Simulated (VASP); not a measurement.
Method: optB88-vdW, VASP's PBE PAW potentials (set 64) (plane waves; VASP).

VASP input:

### INCAR
```
! general
SYSTEM   = HgSe
PREC     = Accurate
ENCUT    = 520
LREAL    = .FALSE.
LASPH    = .TRUE.   ! aspherical one-centre terms

! electronic loop
EDIFF    = 1E-6   ! SCF stop (eV)
NELM     = 100   ! most electronic steps
ALGO     = Normal   ! blocked Davidson
LMAXMIX  = 6

! smearing
ISMEAR   = 1   ! Methfessel-Paxton
SIGMA    = 0.1

! functional
GGA      = BO
LUSE_VDW = .TRUE.
AGGAC    = 0.0
PARAM1   = 0.1833333333
PARAM2   = 0.22

! ions
IBRION   = 2   ! conjugate gradients
NSW      = 60   ! most ionic steps
ISIF     = 3   ! ions, shape and volume
EDIFFG   = -0.01

! output
LWAVE    = .FALSE.
LCHARG   = .FALSE.
```

### KPOINTS
```
Automatic mesh
0
Gamma
9 9 9
0 0 0
```

**POSCAR**
```
HgSe
1.0
  0.0000000000   3.1279482353   3.1279482353
  3.1279482353   0.0000000000   3.1279482353
  3.1279482353   3.1279482353   0.0000000000
Hg Se
1 1
Cart
  0.0000000000   0.0000000000   0.0000000000
  1.5639741176   1.5639741176   1.5639741176
```

POTCAR, in this order: Hg Se (PBE.64 set). Program: vasp_std.

Output of the run:

OSZICAR:
```
       N       E                     dE             d eps       ncg     rms          rms(c)
DAV:   1     0.119675524852E+03    0.11968E+03   -0.84784E+03   910   0.122E+03
DAV:   2     0.521659112702E+01   -0.11446E+03   -0.10881E+03  1015   0.281E+02
DAV:   3     0.726874608558E-01   -0.51439E+01   -0.51206E+01  1105   0.602E+01
DAV:   4     0.423658487553E-01   -0.30322E-01   -0.30306E-01   970   0.482E+00
DAV:   5     0.421974569697E-01   -0.16839E-03   -0.16839E-03  1070   0.346E-01    0.661E+00
DAV:   6     0.356054117246E+00    0.31386E+00   -0.66481E-01  1335   0.120E+01    0.527E+00
DAV:   7     0.363492251189E+00    0.74381E-02   -0.12014E-01   950   0.283E+00    0.250E+00
DAV:   8     0.364295769419E+00    0.80352E-03   -0.12970E-02   975   0.163E+00    0.185E-01
DAV:   9     0.364477795870E+00    0.18203E-03   -0.19248E-03  1065   0.670E-01    0.646E-02
DAV:  10     0.364477679412E+00   -0.11646E-06   -0.17895E-04   955   0.188E-01    0.311E-02
DAV:  11     0.364467245022E+00   -0.10434E-04   -0.33517E-05  1000   0.675E-02    0.815E-03
DAV:  12     0.364468739380E+00    0.14944E-05   -0.81790E-06  1000   0.388E-02    0.325E-03
DAV:  13     0.364468751370E+00    0.11991E-07   -0.62644E-07   478   0.672E-03
   1 F= 0.36446875E+00 E0= 0.36437411E+00  d E =0.364469E+00
```

File OUTCAR:
```
------------------------ aborting loop because EDIFF is reached ----------------------------------------
  FORCE on cell =-STRESS in cart. coord.  units (eV):
  Direction    XX          YY          ZZ          XY          YZ          ZX
  --------------------------------------------------------------------------------------
  Total       -0.0016610     -0.0016610     -0.0016610      0.0000000     -0.0000000      0.0000000
  in kB       -0.0434777     -0.0434777     -0.0434777      0.0000000     -0.0000000      0.0000000
  external PRESSURE =      -0.0434777 kB  Pullay stress =       0.0000000 kB
  volume of cell :       61.21
      direct lattice vectors                 reciprocal lattice vectors
     0.000000000  3.127948235  3.127948235    -0.159849193  0.159849193  0.159849193
     3.127948235  0.000000000  3.127948235     0.159849193 -0.159849193  0.159849193
     3.127948235  3.127948235  0.000000000     0.159849193  0.159849193 -0.159849193
  FREE ENERGIE OF THE ION-ELECTRON SYSTEM (eV)
  ---------------------------------------------------
  free  energy   TOTEN  =         0.3644687514 eV

  energy  without entropy=        0.3641848346  energy(sigma->0) =        0.36437411

 reached required accuracy - stopping structural energy minimisation
```
(Selected blocks of OUTCAR.)

OUTCAR:
```
 val. band max:        0.7053161476   @ k =   0.1111   0.0000   0.0000

 cond. band min:       0.8116248212   @ k =   0.0000   0.0000   0.0000


 Fermi energy:         0.8032273541

 k-point     1 :       0.0000    0.0000    0.0000
  band No.  band energies     occupation
      1     -12.1266      2.00000
      2      -5.8868      2.00000
      3      -5.8868      2.00000
      4      -5.8868      2.00000
      5      -5.2906      2.00000
      6      -5.2906      2.00000
      7      -0.3600      2.00000
      8       0.8116      0.85842
      9       0.8116      0.85842
     10       0.8116      0.85842
     11       6.3778      0.00000
     12       6.3778      0.00000
     13       6.3778      0.00000

 k-point     2 :       0.1111    0.0000    0.0000
  band No.  band energies     occupation
      1     -12.0833      2.00000
      2      -5.8665      2.00000
      3      -5.8665      2.00000
      4      -5.8638      2.00000
      5      -5.2921      2.00000
      6      -5.2921      2.00000
      7      -0.9732      2.00000
      8       0.7053      2.04564
      9       0.7053      2.04564
     10       1.2431     -0.00000
     11       6.0417      0.00000
     12       6.5316      0.00000
     13       6.5316      0.00000

 k-point     3 :       0.2222    0.0000    0.0000
  band No.  band energies     occupation
      1     -11.9714      2.00000
      2      -5.8185      2.00000
      3      -5.8185      2.00000
      4      -5.7656      2.00000
      5      -5.2903      2.00000
      6      -5.2903      2.00000
      7      -2.0261      2.00000
      8       0.4522      2.00001
      9       0.4522      2.00001
     10       1.6934     -0.00000
     11       5.9809      0.00000
     12       6.8429      0.00000
     13       6.8429      0.00000

 k-point     4 :       0.3333    0.0000    0.0000
  band No.  band energies     occupation
      1     -11.8400      2.00000
      2      -5.7721      2.00000
      3      -5.7721      2.00000
...
```

Unless said otherwise, spin-orbit coupling is left out, though it shifts the bands of the heavy elements here.

The compound is HgSe in the zinc blende structure. It was relaxed first, which changed the volume by +9 %. The start is the result of an earlier pass.
